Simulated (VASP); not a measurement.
SrTiO₃ (cubic perovskite) is relaxed at rising pressure, each step from the one before. Symmetry mostly holds the structure type, and other phases were not tried. The k-mesh is the same at every pressure.

Given:

Space group Pm-3m (No. 221); a = 3.894 Å, b = 3.894 Å, c = 3.894 Å, α = 90.00°, β = 90.00°, γ = 90.00°

```csv
atom,site,symmetry,x,y,z
Sr,1a,m-3m,0.0000,0.0000,0.0000
Ti,1b,m-3m,0.5000,0.5000,0.5000
O,3c,4/mm.m,0.0000,0.5000,0.5000
```

Calculation: PBEsol GGA, VASP's PBE PAW potentials (set 64) (plane waves; VASP 6.6.1). Run with 620 eV cut-off, 6×6×6 Γ-centred mesh, Gaussian smearing of 0.050 eV, potentials Sr_sv Ti_sv O.

```
P (GPa)  V (Å³/atom)  H − H(0) (eV/atom)  space group  gap on the mesh (eV)  k-mesh
-------  -----------  ------------------  -----------  --------------------  ------
0              11.81               0.000        Pm-3m                  1.82   6×6×6
5              11.52               0.365        Pm-3m                  1.86   6×6×6
10             11.26               0.721        Pm-3m                  1.90   6×6×6
20             10.82               1.410        Pm-3m                  1.96   6×6×6
30             10.45               2.074        Pm-3m                  2.01   6×6×6
45              9.99               3.031        Pm-3m                  2.07   6×6×6
```

Pressures at which the relaxation failed are left out.

The compound is SrTiO3 in the cubic perovskite structure, the ideal cubic form; the compound is cubic at room temperature and ambient pressure, and distorts to a tetragonal form on cooling or under pressure, which the symmetry held here rules out.
